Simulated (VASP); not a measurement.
All values below come from AM05 GGA, VASP's PBE PAW potentials (set 64) (plane waves; VASP).

VASP ran on this input.

### INCAR
```
ALGO=Normal
EDIFF=1E-6
EDIFFG=-0.01
ENCUT=520
GGA=AM
IBRION=2
ISIF=3
ISMEAR=0
LASPH=.True.
LCHARG=.False.
LMAXMIX=4
LREAL=.False.
LWAVE=.False.
NELM=100
NSW=60
PREC=Accurate
SIGMA=0.05
SYSTEM=Sb
```

File POSCAR:
```
Sb
1.0
  3.9191139752  -2.1613825454  -0.0165427498
  3.9191139752   2.1613825454  -0.0165427498
  2.7421163136   0.0000000000   3.5372445603
Sb
2
Cartesian
  2.4880567333   0.0000000000   0.8240324065
  8.0922875307  -0.0000000000   2.6801266542
```

### KPOINTS
```
K-points
0
G
7 7 7
0 0 0
```

POTCAR, in this order: Sb (PBE.64 set). Program: vasp_std.

**Question.** Estimate the energy per atom (σ→0), volume per atom.

**Answer.** 
```
Property                        Value
---------------------  --------------
energy per atom (σ→0)  -4.279 eV/atom
volume per atom        30.09 Å^3/atom
```

File OSZICAR:
```
...
DAV:   4    -0.855754744264E+01   -0.18109E-06   -0.21023E-06   718   0.110E-02
   2 F= -.85575474E+01 E0= -.85575474E+01  d E =-.151072E-03
       N       E                     dE             d eps       ncg     rms          rms(c)
DAV:   1    -0.855761641663E+01   -0.69155E-04   -0.29998E-03   834   0.337E-01    0.239E-02
DAV:   2    -0.855760517024E+01    0.11246E-04   -0.68996E-05   852   0.652E-02    0.140E-02
DAV:   3    -0.855759892341E+01    0.62468E-05   -0.24728E-05  1019   0.297E-02    0.263E-03
DAV:   4    -0.855759911728E+01   -0.19387E-06   -0.21946E-06   723   0.112E-02
   3 F= -.85575991E+01 E0= -.85575991E+01  d E =-.202746E-03
```

The compound is Sb in the a7 structure. This run relaxes it. Symmetry was kept, so distortions that lower it aren't found. The start is the result of an earlier pass.
